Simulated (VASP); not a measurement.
Level of theory: AM05 GGA, VASP's PBE PAW potentials (set 64) (plane waves; VASP).

The input files of a VASP run:

File POSCAR:
```
Sn
1
    0.0000000000     3.2772933563     3.2772933563
    3.2772933563     0.0000000000     3.2772933563
    3.2772933563     3.2772933563     0.0000000000
Sn
2
Direct
  0.0000000000   0.0000000000   0.0000000000
  0.2500000000   0.2500000000   0.2500000000
```

File KPOINTS:
```
k-points along high-symmetry lines
15
Line-mode
Reciprocal
  0.000000   0.000000   0.000000 ! GAMMA
  0.500000   0.000000   0.500000 ! X

  0.500000   0.000000   0.500000 ! X
  0.625000   0.250000   0.625000 ! U

  0.375000   0.375000   0.750000 ! K
  0.000000   0.000000   0.000000 ! GAMMA

  0.000000   0.000000   0.000000 ! GAMMA
  0.500000   0.500000   0.500000 ! L

  0.500000   0.500000   0.500000 ! L
  0.500000   0.250000   0.750000 ! W

  0.500000   0.250000   0.750000 ! W
  0.500000   0.000000   0.500000 ! X
```

**INCAR**
```
# general
SYSTEM  = Sn
PREC    = Accurate
ENCUT   = 520
LREAL   = F
LASPH   = T
ICHARG  = 11

# electronic loop
EDIFF   = 1E-7
NELM    = 100
ALGO    = Normal
LMAXMIX = 4

# smearing
ISMEAR  = 0
SIGMA   = 0.05

# functional
GGA     = AM

# output
LWAVE   = F
LCHARG  = F
LORBIT  = 11
```

POTCAR, in this order: Sn_d (PBE.64 set). Program: vasp_std. Read from the step before: CHGCAR.

The run wrote:

OSZICAR:
```
       N       E                     dE             d eps       ncg     rms          rms(c)
DAV:   1     0.207682585331E+03    0.20768E+03   -0.15072E+04  3240   0.218E+03
DAV:   2     0.132299628849E+02   -0.19445E+03   -0.19248E+03  3248   0.439E+02
DAV:   3    -0.589934735361E+01   -0.19129E+02   -0.18934E+02  3702   0.145E+02
DAV:   4    -0.652595939595E+01   -0.62661E+00   -0.62167E+00  3544   0.283E+01
DAV:   5    -0.655205341293E+01   -0.26094E-01   -0.26090E-01  4368   0.540E+00
DAV:   6    -0.655279585409E+01   -0.74244E-03   -0.74243E-03  3898   0.732E-01
DAV:   7    -0.655283172573E+01   -0.35872E-04   -0.35872E-04  4512   0.140E-01
DAV:   8    -0.655283268660E+01   -0.96087E-06   -0.96091E-06  3972   0.200E-02
DAV:   9    -0.655283271135E+01   -0.24748E-07   -0.24246E-07  2426   0.324E-03
   1 F= -.65528327E+01 E0= -.65506361E+01  d E =-.439315E-02
```

OUTCAR:
```
 val. band max:        5.3105829328   @ k =   0.0357   0.0357   0.0357

 cond. band min:       5.3119218471   @ k =   0.3571   0.3571   0.3571



 k-point     1 :       0.0000    0.0000    0.0000
  band No.  band energies     occupation
      1     -16.3100      2.00000
      2     -16.3100      2.00000
      3     -16.3100      2.00000
      4     -16.2561      2.00000
      5     -16.2561      2.00000
      6     -15.9669      2.00000
      7     -15.9669      2.00000
      8     -15.9669      2.00000
      9     -15.9622      2.00000
     10     -15.9622      2.00000
     11      -5.1660      2.00000
     12       4.3675      2.00000
     13       5.3374      0.46717
     14       5.3374      0.46717
     15       5.3374      0.46717
     16       7.4155      0.00000
     17       7.4155      0.00000
     18       7.4155      0.00000

 k-point     2 :       0.0357    0.0000    0.0357
  band No.  band energies     occupation
      1     -16.3111      2.00000
      2     -16.3107      2.00000
      3     -16.3107      2.00000
      4     -16.2551      2.00000
      5     -16.2531      2.00000
      6     -15.9775      2.00000
      7     -15.9659      2.00000
      8     -15.9659      2.00000
      9     -15.9631      2.00000
     10     -15.9538      2.00000
     11      -5.1500      2.00000
     12       4.1229      2.00000
     13       5.2577      1.87355
     14       5.2577      1.87355
     15       5.5754      0.00000
     16       7.3631      0.00000
     17       7.5153      0.00000
     18       7.5153      0.00000

 k-point     3 :       0.0714    0.0000    0.0714
  band No.  band energies     occupation
      1     -16.3136      2.00000
      2     -16.3128      2.00000
      3     -16.3128      2.00000
      4     -16.2523      2.00000
      5     -16.2451      2.00000
      6     -15.9921      2.00000
      7     -15.9658      2.00000
      8     -15.9630      2.00000
      9     -15.9630      2.00000
     10     -15.9457      2.00000
...
```

The density is held fixed in this step, so its total energy and stress have no physical meaning. Unless said otherwise, spin-orbit coupling is left out, though it shifts the bands of the heavy elements here.

The crystal is elemental Sn in the diamond structure, grey tin, stable below 13 °C. It was relaxed first. It has no gap in this run: the threefold level at Γ is partly filled, and the "val. band max" and "cond. band min" lines only give the levels next to a Fermi level that was set from the points on the path.
